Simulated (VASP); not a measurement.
OSZICAR of a VASP run on Ga35N36:

**OSZICAR**
```
...
RMM:   3    -0.423526419106E+03   -0.40483E-02   -0.17121E-02   741   0.299E-01    0.187E-01
RMM:   4    -0.423526231755E+03    0.18735E-03   -0.37349E-03   737   0.118E-01    0.105E-01
RMM:   5    -0.423526145116E+03    0.86639E-04   -0.12888E-03   716   0.732E-02    0.417E-02
RMM:   6    -0.423526172702E+03   -0.27586E-04   -0.39819E-04   811   0.358E-02    0.283E-02
RMM:   7    -0.423526177191E+03   -0.44887E-05   -0.50048E-05   569   0.150E-02
   5 F= -.42352618E+03 E0= -.42352618E+03  d E =-.161483E+00  mag=     1.0000
       N       E                     dE             d eps       ncg     rms          rms(c)
DAV:   1    -0.423546278223E+03   -0.20106E-01   -0.40107E+01   730   0.148E+01    0.138E+00
RMM:   2    -0.423605588037E+03   -0.59310E-01   -0.60457E-01   716   0.165E+00    0.669E-01
RMM:   3    -0.423621502606E+03   -0.15915E-01   -0.84261E-02   756   0.624E-01    0.409E-01
RMM:   4    -0.423619992844E+03    0.15098E-02   -0.16362E-02   730   0.248E-01    0.211E-01
RMM:   5    -0.423619690479E+03    0.30236E-03   -0.61582E-03   717   0.161E-01    0.838E-02
RMM:   6    -0.423619737863E+03   -0.47384E-04   -0.14473E-03   803   0.714E-02    0.520E-02
RMM:   7    -0.423619769494E+03   -0.31631E-04   -0.25987E-04   751   0.313E-02    0.333E-02
RMM:   8    -0.423619774843E+03   -0.53490E-05   -0.93876E-05   645   0.173E-02
   6 F= -.42361977E+03 E0= -.42361977E+03  d E =-.935977E-01  mag=     1.0000
       N       E                     dE             d eps       ncg     rms          rms(c)
DAV:   1    -0.423618797479E+03    0.97201E-03   -0.32598E+00   768   0.421E+00    0.405E-01
RMM:   2    -0.423622434920E+03   -0.36374E-02   -0.50074E-02   716   0.479E-01    0.193E-01
RMM:   3    -0.423625058624E+03   -0.26237E-02   -0.75040E-03   753   0.197E-01    0.118E-01
RMM:   4    -0.423624989739E+03    0.68885E-04   -0.13616E-03   738   0.719E-02    0.631E-02
RMM:   5    -0.423624960574E+03    0.29165E-04   -0.44902E-04   719   0.439E-02    0.249E-02
RMM:   6    -0.423624969987E+03   -0.94136E-05   -0.11474E-04   687   0.205E-02    0.151E-02
RMM:   7    -0.423624972837E+03   -0.28491E-05   -0.19536E-05   454   0.882E-03
   7 F= -.42362497E+03 E0= -.42362497E+03  d E =-.987956E-01  mag=     1.0000
       N       E                     dE             d eps       ncg     rms          rms(c)
DAV:   1    -0.423632098001E+03   -0.71280E-02   -0.14392E+01   724   0.918E+00    0.821E-01
RMM:   2    -0.423651236500E+03   -0.19138E-01   -0.22809E-01   716   0.104E+00    0.395E-01
RMM:   3    -0.423658263322E+03   -0.70268E-02   -0.32554E-02   751   0.408E-01    0.251E-01
RMM:   4    -0.423657667192E+03    0.59613E-03   -0.61454E-03   725   0.162E-01    0.133E-01
RMM:   5    -0.423657601798E+03    0.65394E-04   -0.25252E-03   718   0.103E-01    0.520E-02
RMM:   6    -0.423657644741E+03   -0.42944E-04   -0.63342E-04   811   0.474E-02    0.327E-02
RMM:   7    -0.423657653653E+03   -0.89121E-05   -0.11466E-04   707   0.214E-02    0.206E-02
RMM:   8    -0.423657654303E+03   -0.64960E-06   -0.27648E-05   478   0.104E-02
   8 F= -.42365765E+03 E0= -.42365765E+03  d E =-.326815E-01  mag=     1.0000
       N       E                     dE             d eps       ncg     rms          rms(c)
DAV:   1    -0.423657663451E+03   -0.97974E-05   -0.76995E-02   864   0.670E-01    0.622E-02
RMM:   2    -0.423657748980E+03   -0.85529E-04   -0.12608E-03   716   0.780E-02    0.294E-02
RMM:   3    -0.423657809522E+03   -0.60542E-04   -0.19347E-04   696   0.323E-02    0.189E-02
RMM:   4    -0.423657808409E+03    0.11127E-05   -0.35750E-05   487   0.120E-02
   9 F= -.42365781E+03 E0= -.42365781E+03  d E =-.328356E-01  mag=     1.0000
       N       E                     dE             d eps       ncg     rms          rms(c)
DAV:   1    -0.423660954583E+03   -0.31451E-02   -0.45859E+00   716   0.529E+00    0.439E-01
RMM:   2    -0.423666497928E+03   -0.55433E-02   -0.78274E-02   716   0.618E-01    0.212E-01
RMM:   3    -0.423669351334E+03   -0.28534E-02   -0.13007E-02   774   0.252E-01    0.148E-01
RMM:   4    -0.423669124424E+03    0.22691E-03   -0.20698E-03   731   0.945E-02    0.834E-02
RMM:   5    -0.423669074149E+03    0.50274E-04   -0.10346E-03   716   0.678E-02    0.311E-02
RMM:   6    -0.423669088102E+03   -0.13952E-04   -0.21900E-04   770   0.296E-02    0.205E-02
RMM:   7    -0.423669088764E+03   -0.66256E-06   -0.54013E-05   567   0.141E-02
  10 F= -.42366909E+03 E0= -.42366909E+03  d E =-.112804E-01  mag=     1.0000
       N       E                     dE             d eps       ncg     rms          rms(c)
DAV:   1    -0.423669094343E+03   -0.62411E-05   -0.43124E-03   840   0.162E-01    0.154E-02
RMM:   2    -0.423669100532E+03   -0.61889E-05   -0.80634E-05   606   0.200E-02    0.788E-03
RMM:   3    -0.423669103663E+03   -0.31317E-05   -0.13385E-05   444   0.862E-03    0.526E-03
RMM:   4    -0.423669103850E+03   -0.18707E-06   -0.33374E-06   422   0.387E-03
  11 F= -.42366910E+03 E0= -.42366910E+03  d E =-.112954E-01  mag=     1.0000
       N       E                     dE             d eps       ncg     rms          rms(c)
DAV:   1    -0.423670299705E+03   -0.11960E-02   -0.14164E+00   722   0.295E+00    0.252E-01
RMM:   2    -0.423671980778E+03   -0.16811E-02   -0.25226E-02   716   0.358E-01    0.124E-01
RMM:   3    -0.423672973744E+03   -0.99297E-03   -0.44334E-03   784   0.147E-01    0.853E-02
RMM:   4    -0.423672908632E+03    0.65112E-04   -0.69642E-04   729   0.544E-02    0.465E-02
RMM:   5    -0.423672900296E+03    0.83355E-05   -0.32659E-04   716   0.391E-02    0.185E-02
RMM:   6    -0.423672902706E+03   -0.24097E-05   -0.62663E-05   564   0.165E-02
  12 F= -.42367290E+03 E0= -.42367290E+03  d E =-.379886E-02  mag=     1.0000
       N       E                     dE             d eps       ncg     rms          rms(c)
DAV:   1    -0.423672909764E+03   -0.94671E-05   -0.53857E-03   856   0.181E-01    0.159E-02
RMM:   2    -0.423672913532E+03   -0.37687E-05   -0.79791E-05   605   0.200E-02    0.712E-03
RMM:   3    -0.423672916466E+03   -0.29336E-05   -0.12322E-05   436   0.829E-03    0.413E-03
RMM:   4    -0.423672916467E+03   -0.96770E-09   -0.25680E-06   385   0.337E-03
  13 F= -.42367292E+03 E0= -.42367292E+03  d E =-.381262E-02  mag=     1.0000
       N       E                     dE             d eps       ncg     rms          rms(c)
DAV:   1    -0.423673813485E+03   -0.89702E-03   -0.75499E-01   722   0.214E+00    0.184E-01
RMM:   2    -0.423674615369E+03   -0.80188E-03   -0.12389E-02   716   0.251E-01    0.874E-02
RMM:   3    -0.423675167556E+03   -0.55219E-03   -0.21232E-03   771   0.104E-01    0.579E-02
RMM:   4    -0.423675136352E+03    0.31204E-04   -0.33169E-04   733   0.382E-02    0.317E-02
RMM:   5    -0.423675127796E+03    0.85556E-05   -0.14949E-04   704   0.258E-02    0.116E-02
RMM:   6    -0.423675130900E+03   -0.31039E-05   -0.29478E-05   482   0.115E-02
  14 F= -.42367513E+03 E0= -.42367513E+03  d E =-.221443E-02  mag=     1.0000
       N       E                     dE             d eps       ncg     rms          rms(c)
DAV:   1    -0.423675133556E+03   -0.57602E-05   -0.30382E-03   824   0.136E-01    0.125E-02
RMM:   2    -0.423675138441E+03   -0.48849E-05   -0.60087E-05   576   0.175E-02    0.654E-03
RMM:   3    -0.423675140757E+03   -0.23160E-05   -0.99386E-06   437   0.740E-03    0.455E-03
RMM:   4    -0.423675140777E+03   -0.19914E-07   -0.22328E-06   366   0.314E-03
  15 F= -.42367514E+03 E0= -.42367514E+03  d E =-.222431E-02  mag=     1.0000
       N       E                     dE             d eps       ncg     rms          rms(c)
DAV:   1    -0.423675381344E+03   -0.24059E-03   -0.37128E-01   722   0.153E+00    0.129E-01
RMM:   2    -0.423675841576E+03   -0.46023E-03   -0.65105E-03   716   0.182E-01    0.599E-02
RMM:   3    -0.423676078021E+03   -0.23645E-03   -0.11340E-03   788   0.746E-02    0.414E-02
RMM:   4    -0.423676062148E+03    0.15873E-04   -0.15719E-04   728   0.273E-02    0.231E-02
RMM:   5    -0.423676059061E+03    0.30876E-05   -0.80084E-05   672   0.191E-02
  16 F= -.42367606E+03 E0= -.42367606E+03  d E =-.918284E-03  mag=     1.0000
       N       E                     dE             d eps       ncg     rms          rms(c)
DAV:   1    -0.423676070062E+03   -0.79141E-05   -0.36162E-03   856   0.151E-01    0.133E-02
RMM:   2    -0.423676072924E+03   -0.28614E-05   -0.54846E-05   557   0.167E-02    0.614E-03
RMM:   3    -0.423676074638E+03   -0.17140E-05   -0.75027E-06   421   0.680E-03    0.352E-03
RMM:   4    -0.423676074472E+03    0.16523E-06   -0.13696E-06   339   0.272E-03
  17 F= -.42367607E+03 E0= -.42367607E+03  d E =-.933696E-03  mag=     1.0000
       N       E                     dE             d eps       ncg     rms          rms(c)
DAV:   1    -0.423676027610E+03    0.47027E-04   -0.26121E-01   722   0.129E+00    0.100E-01
RMM:   2    -0.423676350325E+03   -0.32271E-03   -0.44342E-03   716   0.149E-01    0.471E-02
RMM:   3    -0.423676490292E+03   -0.13997E-03   -0.76821E-04   783   0.608E-02    0.334E-02
RMM:   4    -0.423676478401E+03    0.11891E-04   -0.10778E-04   701   0.226E-02    0.189E-02
RMM:   5    -0.423676475826E+03    0.25759E-05   -0.55130E-05   641   0.159E-02
  18 F= -.42367648E+03 E0= -.42367648E+03  d E =-.401353E-03  mag=     1.0000
       N       E                     dE             d eps       ncg     rms          rms(c)
DAV:   1    -0.423676491927E+03   -0.13525E-04   -0.11242E-02   768   0.268E-01    0.207E-02
RMM:   2    -0.423676503494E+03   -0.11567E-04   -0.17474E-04   710   0.295E-02    0.968E-03
RMM:   3    -0.423676508334E+03   -0.48397E-05   -0.25738E-05   490   0.118E-02    0.619E-03
RMM:   4    -0.423676507863E+03    0.47062E-06   -0.47109E-06   421   0.477E-03
  19 F= -.42367651E+03 E0= -.42367651E+03  d E =-.433391E-03  mag=     1.0000
```

Problem. Which electronic solver shows in the log?

Solution. It is blocked Davidson (DAV) to open each ionic step and then RMM-DIIS (RMM). The INCAR had ALGO = Fast.

Problem. How was spin treated?

Solution. Collinear spin (ISPIN = 2): the summary line carries one mag value, 1.00 μB in the cell.

Problem. Can the final energy be trusted as converged?

Solution. Self-consistency was reached. It stopped with EDIFF = 1E-5, NELM = 100, NSW = 60 and EDIFFG = -0.03 after 19 ionic steps (PBE GGA, plane waves, VASP's PBE PAW potentials (set 64)).  The supercell is sampled at Γ alone, which is coarse: total energies, pressure and levels can be off, energies of defects by several tenths of an eV.

The cell is a supercell with a defect, built from GaN (wurtzite): vac_Ga. The total moment is imposed (NUPDOWN), so this need not be the lowest spin state.
